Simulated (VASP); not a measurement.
# 1T-PdTe2 monolayer and its bilayer, part 5 of 6

What are the lattice, gap and band positions of 1T-PdTe2 monolayer, and what does a second sheet change?

VASP 6.6.1, plane waves and PAW; the level of theory is named at each step.

So far. Step 12 (A rigid stacking): Energy at zero smearing: -11.30582 eV.

**13. Relaxing the bilayer**

Level of this step: optB86b-vdW; plane waves and PAW (Pd, Te) (VASP).

The lowest stacking relaxes at the monolayer's lattice.

INCAR

```
SYSTEM = Te2Pd
PREC = Normal
ENCUT = 350
EDIFF = 1E-07
NELM = 120
ISMEAR = 0
SIGMA = 0.03
LREAL = .FALSE.
ALGO = Fast
GGA = MK
AGGAC = 0
LUSE_VDW = .TRUE.
PARAM1 = 0.1234
PARAM2 = 1
LASPH = .TRUE.
NBANDS = 28
LORBIT = 11
LWAVE = .FALSE.
LCHARG = .FALSE.
KPAR = 4
IBRION = 2
NSW = 70
ISIF = 2
EDIFFG = -0.004
POTIM = 0.8
MAXMIX = 40
IDIPOL = 3
LDIPOL = .TRUE.
DIPOL = 0.5 0.5 0.5
```

POSCAR

```
Te2Pd
1.0
    3.9694451875      0.0000000000      0.0000000000
   -1.9847225937      3.4376403713      0.0000000000
    0.0000000000      0.0000000000     25.7258179120
Pd Te
2 4
Direct
    0.0000000000      0.0000000000      0.3850783100
    0.3333333300      0.6666666700      0.6149216900
    0.3333333300      0.6666666700      0.3304073800
    0.6666666700      0.3333333300      0.4397492400
    0.0000000000      1.0000000000      0.5602507600
    0.6666666700      0.3333333300      0.6695926200
```

KPOINTS

```
Automatic mesh
0
Gamma
9 9 1
0 0 0
```

Potentials, in the order of the species: Pd and Te (PBE family, release 64).

On the command line:

```console
> mpirun -np 4 vasp_std
```

Log:

```text
[... set-up lines as in an earlier step ...]
 entering main loop
       N       E                     dE             d eps       ncg     rms          rms(c)
[... 5 cycles as in an earlier step ...]
RMM:   6    -0.116523964137E+02    0.32134E+00   -0.36897E+00   672   0.107E+01    0.920E+00
RMM:   7    -0.115437172942E+02    0.10868E+00   -0.19826E+00   672   0.730E+00    0.497E+00
RMM:   8    -0.113111598607E+02    0.23256E+00   -0.65936E-01   672   0.505E+00    0.470E-01
RMM:   9    -0.113165658500E+02   -0.54060E-02   -0.42601E-02   700   0.885E-01    0.509E-01
RMM:  10    -0.113091867179E+02    0.73791E-02   -0.71528E-03   681   0.386E-01    0.242E-01
RMM:  11    -0.113089215185E+02    0.26520E-03   -0.28260E-03   683   0.292E-01    0.110E-01
RMM:  12    -0.113086024231E+02    0.31910E-03   -0.99145E-04   699   0.140E-01    0.485E-02
RMM:  13    -0.113084596932E+02    0.14273E-03   -0.24228E-04   736   0.774E-02    0.231E-02
RMM:  14    -0.113083585308E+02    0.10116E-03   -0.10114E-04   690   0.439E-02    0.167E-02
RMM:  15    -0.113083248020E+02    0.33729E-04   -0.28417E-05   750   0.221E-02    0.636E-03
RMM:  16    -0.113083216381E+02    0.31639E-05   -0.82654E-06   730   0.131E-02    0.364E-03
RMM:  17    -0.113083525870E+02   -0.30949E-04   -0.46383E-06   652   0.101E-02    0.205E-03
RMM:  18    -0.113083825679E+02   -0.29981E-04   -0.23874E-06   594   0.768E-03    0.181E-03
RMM:  19    -0.113084348736E+02   -0.52306E-04   -0.17793E-05   678   0.105E-02    0.135E-03
RMM:  20    -0.113084401185E+02   -0.52449E-05   -0.10260E-06   520   0.368E-03    0.824E-04
RMM:  21    -0.113084419222E+02   -0.18037E-05   -0.17712E-06   534   0.338E-03    0.368E-04
RMM:  22    -0.113084439483E+02   -0.20261E-05   -0.24186E-07   441   0.236E-03    0.534E-04
RMM:  23    -0.113084463530E+02   -0.24048E-05   -0.16247E-07   423   0.178E-03    0.267E-04
RMM:  24    -0.113084469155E+02   -0.56251E-06   -0.84845E-08   380   0.121E-03    0.207E-04
RMM:  25    -0.113084471888E+02   -0.27330E-06   -0.49973E-08   348   0.881E-04    0.126E-04
RMM:  26    -0.113084472015E+02   -0.12700E-07   -0.88603E-09   248   0.502E-04
   1 F= -.11308447E+02 E0= -.11305949E+02  d E =-.113084E+02
 curvature:   0.00 expect dE= 0.000E+00 dE for cont linesearch  0.000E+00
 trial: gam= 0.00000 g(F)=  0.128E-01 g(S)=  0.000E+00 ort = 0.000E+00 (trialstep = 0.100E+01)
 search vector abs. value=  0.128E-01
 bond charge predicted
       N       E                     dE             d eps       ncg     rms          rms(c)
DAV:   1    -0.113148506274E+02   -0.64034E-02   -0.18602E+00   700   0.636E+00    0.650E-01
RMM:   2    -0.113173661105E+02   -0.25155E-02   -0.34736E-02   672   0.113E+00    0.217E-01
RMM:   3    -0.113180785808E+02   -0.71247E-03   -0.66635E-03   673   0.514E-01    0.162E-01
RMM:   4    -0.113183892302E+02   -0.31065E-03   -0.18467E-03   688   0.263E-01    0.826E-02
RMM:   5    -0.113184379923E+02   -0.48762E-04   -0.47307E-04   728   0.134E-01    0.246E-02
RMM:   6    -0.113184885334E+02   -0.50541E-04   -0.12960E-04   747   0.617E-02    0.186E-02
RMM:   7    -0.113185189482E+02   -0.30415E-04   -0.33520E-05   839   0.267E-02    0.114E-02
RMM:   8    -0.113185337301E+02   -0.14782E-04   -0.18135E-05   700   0.110E-02    0.594E-03
RMM:   9    -0.113185436357E+02   -0.99057E-05   -0.43608E-06   670   0.101E-02    0.190E-03
RMM:  10    -0.113185451238E+02   -0.14880E-05   -0.46932E-07   484   0.383E-03    0.170E-03
RMM:  11    -0.113185456362E+02   -0.51238E-06   -0.15245E-07   426   0.180E-03    0.106E-03
RMM:  12    -0.113185457272E+02   -0.91080E-07   -0.78556E-08   415   0.117E-03
   2 F= -.11318546E+02 E0= -.11315884E+02  d E =-.100985E-01
[... from here on, the cycles between the ionic steps are left out ...]
   3 F= -.11323747E+02 E0= -.11321193E+02  d E =-.152998E-01
   4 F= -.11332000E+02 E0= -.11329599E+02  d E =-.825324E-02
   5 F= -.11342647E+02 E0= -.11340385E+02  d E =-.189001E-01
   6 F= -.11346810E+02 E0= -.11344587E+02  d E =-.416263E-02
   7 F= -.11358239E+02 E0= -.11356111E+02  d E =-.155914E-01
   8 F= -.11375459E+02 E0= -.11373440E+02  d E =-.328121E-01
   9 F= -.11379116E+02 E0= -.11377066E+02  d E =-.364691E-01
  10 F= -.11383352E+02 E0= -.11381363E+02  d E =-.407048E-01
  11 F= -.11388222E+02 E0= -.11386151E+02  d E =-.487056E-02
  12 F= -.11390688E+02 E0= -.11388754E+02  d E =-.733579E-02
  13 F= -.11391250E+02 E0= -.11389271E+02  d E =-.562496E-03
  14 F= -.11391271E+02 E0= -.11389280E+02  d E =-.583248E-03
  15 F= -.11391354E+02 E0= -.11389357E+02  d E =-.828831E-04
  16 F= -.11391538E+02 E0= -.11389523E+02  d E =-.267029E-03
  17 F= -.11391608E+02 E0= -.11389551E+02  d E =-.337277E-03
  18 F= -.11391654E+02 E0= -.11389597E+02  d E =-.453112E-04
  19 F= -.11391738E+02 E0= -.11389679E+02  d E =-.129869E-03
  20 F= -.11391825E+02 E0= -.11389759E+02  d E =-.216559E-03
  21 F= -.11391826E+02 E0= -.11389758E+02  d E =-.218074E-03
  22 F= -.11391860E+02 E0= -.11389799E+02  d E =-.333857E-04
 ZBRENT: can't locate minimum, use default step
 trial-energy change:   -0.000033  1 .order   -0.000031   -0.000035   -0.000028
 step:   1.6639(harm=  2.0264)  dis= 0.00240  next Energy=   -11.391911 (dE=-0.848E-04)
 bond charge predicted
       N       E                     dE             d eps       ncg     rms          rms(c)
DAV:   1    -0.113918624273E+02   -0.27608E-05   -0.18379E-02   684   0.631E-01    0.755E-02
RMM:   2    -0.113918895817E+02   -0.27154E-04   -0.36084E-04   672   0.112E-01    0.182E-02
RMM:   3    -0.113918951004E+02   -0.55187E-05   -0.65190E-05   721   0.476E-02    0.295E-03
RMM:   4    -0.113918984398E+02   -0.33395E-05   -0.15959E-05   815   0.210E-02    0.823E-03
RMM:   5    -0.113918999297E+02   -0.14899E-05   -0.21417E-06   704   0.715E-03    0.421E-03
RMM:   6    -0.113919014517E+02   -0.15220E-05   -0.37565E-07   478   0.326E-03    0.317E-03
RMM:   7    -0.113919017725E+02   -0.32077E-06   -0.12021E-07   420   0.176E-03    0.226E-03
RMM:   8    -0.113919019669E+02   -0.19438E-06   -0.12408E-07   406   0.176E-03    0.906E-04
RMM:   9    -0.113919019056E+02    0.61241E-07   -0.20196E-08   377   0.788E-04
  23 F= -.11391902E+02 E0= -.11389857E+02  d E =-.756013E-04
 curvature:  -1.35 expect dE=-0.120E-05 dE for cont linesearch -0.392E-06
 trial: gam=-0.01851 g(F)=  0.886E-06 g(S)=  0.000E+00 ort = 0.584E-05 (trialstep = 0.666E+00)
 search vector abs. value=  0.710E-06
 reached required accuracy - stopping structural energy minimisation
```

It took 15 min on 4 MPI ranks of Intel Xeon 6975P-C (Granite Rapids), shared host; peak memory 1.9 GiB; 57 min of CPU time.

OUTCAR, selected parts (step 13):

```text
   NELECT =      44.0000    total number of electrons

 dipolmoment           0.000000      0.000000     -0.000478 electrons x Angstroem

 E-fermi :   0.6290

 k-point     1 :       0.0000    0.0000    0.0000
  band No.  band energies     occupation
    ...
     15      -1.8175      2.00000
     16      -1.2973      2.00000
     17      -0.7171      2.00000
     18       0.3066      2.00000
     19       0.3066      2.00000
     20       0.7136      0.00007
     21       0.7136      0.00007
     22       1.1237      0.00000
     23       2.0619      0.00000
     24       2.0620      0.00000
    ...

Total vdW correction in eV:      9.1514624

  Total        0.1998193      0.1998193     -0.1916608      0.0000000     -0.0000000      0.0000000
  in kB        0.9119868      0.9119868     -0.8747510      0.0000000     -0.0000000      0.0000000
  external PRESSURE =       0.3164076 kB  Pullay stress =       0.0000000 kB

 POSITION                                       TOTAL-FORCE (eV/Angst)
 -----------------------------------------------------------------------------------
      0.00000      0.00000     10.11767        -0.000000      0.000000     -0.001061
     -0.00000      2.29176     15.60868        -0.000000     -0.000000      0.002874
     -0.00000      2.29176      8.68745        -0.000000      0.000000     -0.001269
      1.98472      1.14588     11.53865         0.000000      0.000000     -0.000655
      3.96945      0.00000     14.19248         0.000000     -0.000000     -0.000092
      1.98472      1.14588     17.03253        -0.000000      0.000000      0.000203
 -----------------------------------------------------------------------------------
    total drift:                                0.000005     -0.000000     -0.000695

  FREE ENERGIE OF THE ION-ELECTRON SYSTEM (eV)
  ---------------------------------------------------
  free  energy   TOTEN  =       -11.3919019056 eV

  energy  without entropy=      -11.3878125046  energy(sigma->0) =      -11.38985721

Total vdW correction in eV:      9.1514644

 vacuum level on the upper side and lower side of the slab         4.622         4.661

[... 7 parts as in an earlier step ...]

[... 11 further parts left out ...]
```

CONTCAR:

```
Te2Pd
   1.00000000000000
     3.9694451874999999    0.0000000000000000    0.0000000000000000
    -1.9847225936999999    3.4376403713000001    0.0000000000000000
     0.0000000000000000    0.0000000000000000   25.7258179120000001
  Pd              Te
     2     4
Direct
     0.0000000000000000    0.0000000000000000    0.3932883765717008
     0.3333333300000021    0.6666666699999979    0.6067322846553753
     0.3333333300000021    0.6666666699999979    0.3376937063199122
     0.6666666699999979    0.3333333300000021    0.4485239758665063
     1.0000000000000000    0.0000000000000000    0.5516825384450640
     0.6666666699999979    0.3333333300000021    0.6620791181414406
```

The run keeps the 6 symmetry operations of its start, so it cannot find a distortion of lower symmetry.

Relaxation path (22 of 23):

| step | energy less that of the first step (eV) | largest force (eV/Å) |
| --- | --- | --- |
| 1 | 0.0000 | 0.2441 |
| 2 | -0.0101 | 0.1724 |
| 3 | -0.0153 | 0.2040 |
| 4 | -0.0236 | 0.1809 |
| 5 | -0.0342 | 0.3953 |
| 6 | -0.0384 | 0.3793 |
| 7 | -0.0498 | 0.3306 |
| 8 | -0.0670 | 0.2264 |
| 9 | -0.0707 | 0.2492 |
| 10 | -0.0749 | 0.2084 |
| 11 | -0.0798 | 0.1186 |
| 13 | -0.0828 | 0.0231 |
| 14 | -0.0828 | 0.0213 |
| 15 | -0.0829 | 0.0157 |
| 16 | -0.0831 | 0.0216 |
| 17 | -0.0832 | 0.0430 |
| 18 | -0.0832 | 0.0406 |
| 19 | -0.0833 | 0.0333 |
| 20 | -0.0834 | 0.0216 |
| 21 | -0.0834 | 0.0205 |
| 22 | -0.0834 | 0.0152 |
| 23 | -0.0835 | 0.0029 |

The atoms that moved most (Å):

| atom | dx | dy | dz | length |
| --- | --- | --- | --- | --- |
| Te4 | 0.000 | 0.000 | 0.226 | 0.226 |
| Te5 | 0.000 | 0.000 | -0.220 | 0.220 |
| Pd1 | 0.000 | 0.000 | 0.211 | 0.211 |
| Pd2 | 0.000 | 0.000 | -0.211 | 0.211 |
| Te6 | 0.000 | 0.000 | -0.193 | 0.193 |
| Te3 | 0.000 | 0.000 | 0.187 | 0.187 |

Final coordinates:

```xyz
6
Lattice="3.9694 0.0000 0.0000 -1.9847 3.4376 0.0000 0.0000 0.0000 25.7258" Properties=species:S:1:pos:R:3
Pd    0.0000    0.0000   10.1177
Pd    0.0000    2.2918   15.6087
Te    0.0000    2.2918    8.6874
Te    1.9847    1.1459   11.5386
Te   -1.9847    3.4376   14.1925
Te    1.9847    1.1459   17.0325
```

This step gave:

| Property | Result |
| --- | --- |
| electronic cycles | 324 |
| free energy (TOTEN) | -11.39 eV |
| energy at zero smearing | -11.39 eV |
| Fermi energy | 0.629 eV |
| dipole moment | 0, 0, -4.78e-4 e·Å |

The run ended after 23 ionic steps, 0.083 eV below its first step, once the forces on the free atoms met EDIFFG = -0.004.

[end of part 5 of 6]

[Lines on the potential files, build, host, timing and source positions are cut from VASP's logs without a mark.]

[Logs are printed without paths, hosts, clocks, repeated set-up lines and the standing remarks that a program may print on its own settings, such as how far it seeks lower states.]

[Hosts, paths, dates, database ids (printed as entryN), source tags and the programs' standing remarks are cut or masked in the printed files.]

[Runs that stopped without an error message from VASP are left out.]

[In band tables of VASP the shares of atoms and orbitals are scaled to a sum of 1 inside the atoms' spheres.]
